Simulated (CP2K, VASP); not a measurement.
Input for VASP

### INCAR
```
SYSTEM  =  CsSbF6
PREC  =  Accurate; ENCUT  =  400; LREAL  =  .FALSE.
LASPH  =  .TRUE.
EDIFF  =  1E-6; NELM  =  100; ALGO  =  Normal
LMAXMIX  =  4
ISMEAR  =  0; SIGMA  =  0.01
IBRION  =  2; NSW  =  50; ISIF  =  3
EDIFFG  =  -0.01
LWAVE  =  .FALSE.; LCHARG  =  .FALSE.
```

**KPOINTS**
```
Automatic mesh
0
gamma
 5 5 5
0 0 0
```

**POSCAR**
```
CsSbF6
1
    3.9135150000     2.2594690000     2.6796430000
   -3.9135150000     2.2594690000     2.6796430000
    0.0000000000    -4.5189380000     2.6796430000
Cs Sb F
1 1 6
Direct
  0.5000000000   0.5000000000   0.5000000000
  0.0000000000   0.0000000000   0.0000000000
  0.6955700000   0.0781900000   0.8108400000
  0.3044300000   0.9218100000   0.1891600000
  0.8108400000   0.6955700000   0.0781900000
  0.1891600000   0.3044300000   0.9218100000
  0.0781900000   0.8108400000   0.6955700000
  0.9218100000   0.1891600000   0.3044300000
```

POTCAR, in this order: Cs_sv Sb F (LDA.64 set). Program: vasp_std.

Q: Translate it to CP2K.

A: One input that does it (LDA (Pade form), GPW, DZVP-MOLOPT-SR-GTH basis, GTH-PADE potentials (GTH_POTENTIALS)):
```
&GLOBAL
  PROJECT calc
  RUN_TYPE CELL_OPT
  PRINT_LEVEL LOW
&END GLOBAL
&FORCE_EVAL
  METHOD Quickstep
  STRESS_TENSOR ANALYTICAL
  &DFT
    BASIS_SET_FILE_NAME BASIS_MOLOPT
    POTENTIAL_FILE_NAME GTH_POTENTIALS
    &QS
      METHOD GPW
      EPS_DEFAULT 1E-10
      EXTRAPOLATION USE_GUESS
    &END QS
    &MGRID
      CUTOFF 550
      REL_CUTOFF 50
      NGRIDS 5
    &END MGRID
    &SCF
      SCF_GUESS ATOMIC
      EPS_SCF 1E-7
      MAX_SCF 100
      ADDED_MOS 10
      &DIAGONALIZATION
        ALGORITHM STANDARD
      &END DIAGONALIZATION
      &MIXING
        METHOD BROYDEN_MIXING
        ALPHA 0.3
        NBUFFER 10
        BETA 1.5
      &END MIXING
    &END SCF
    &KPOINTS
      SCHEME MONKHORST-PACK 5 5 5
    &END KPOINTS
    &XC
      &XC_FUNCTIONAL PADE
      &END XC_FUNCTIONAL
    &END XC
    &PRINT
      &MO
        EIGENVALUES T
        OCCUPATION_NUMBERS T
        NDIGITS 8
        FILENAME mo
        &EACH
          QS_SCF 0
        &END EACH
        ADD_LAST NUMERIC
      &END MO
      &MULLIKEN OFF
      &END MULLIKEN
    &END PRINT
  &END DFT
  &SUBSYS
    &CELL
      A 5.25369300 0.00000000 0.00000000
      B -0.57672100 5.22194200 0.00000000
      C -0.57672100 -0.64392100 5.18208900
      PERIODIC XYZ
    &END CELL
    &COORD
      SCALED
      Cs       0.50000000     0.50000000     0.50000000
      Sb       0.00000000     0.00000000     0.00000000
      F        0.69557000     0.07819000     0.81084000
      F        0.30443000     0.92181000     0.18916000
      F        0.81084000     0.69557000     0.07819000
      F        0.18916000     0.30443000     0.92181000
      F        0.07819000     0.81084000     0.69557000
      F        0.92181000     0.18916000     0.30443000
    &END COORD
    &KIND Cs
      BASIS_SET DZVP-MOLOPT-SR-GTH
      POTENTIAL GTH-PADE-q9
    &END KIND
    &KIND Sb
      BASIS_SET DZVP-MOLOPT-SR-GTH
      POTENTIAL GTH-PADE-q5
    &END KIND
    &KIND F
      BASIS_SET DZVP-MOLOPT-SR-GTH
      POTENTIAL GTH-PADE-q7
    &END KIND
  &END SUBSYS
  &PRINT
    &FORCES ON
    &END FORCES
    &STRESS_TENSOR ON
    &END STRESS_TENSOR
  &END PRINT
&END FORCE_EVAL
&MOTION
  &CELL_OPT
    OPTIMIZER BFGS
    MAX_ITER 60
    MAX_FORCE 4E-4
    RMS_FORCE 3E-4
    EXTERNAL_PRESSURE [GPa] 0
    PRESSURE_TOLERANCE [bar] 200
  &END CELL_OPT
  &PRINT
    &CELL ON
    &END CELL
    &RESTART OFF
    &END RESTART
    &RESTART_HISTORY OFF
    &END RESTART_HISTORY
  &END PRINT
&END MOTION
```
The two runs describe the same crystal, functional and task. Each code takes its own potentials, basis and convergence tests.

Fixed occupations appear in VASP as a very narrow Gaussian smearing.

VASP's LDA is the Perdew-Zunger fit; the other code's may be Perdew-Wang, which differs slightly.

The structure comes from a computed database's CsSbF6 entry (R-3); how it stands against other phases isn't given here.
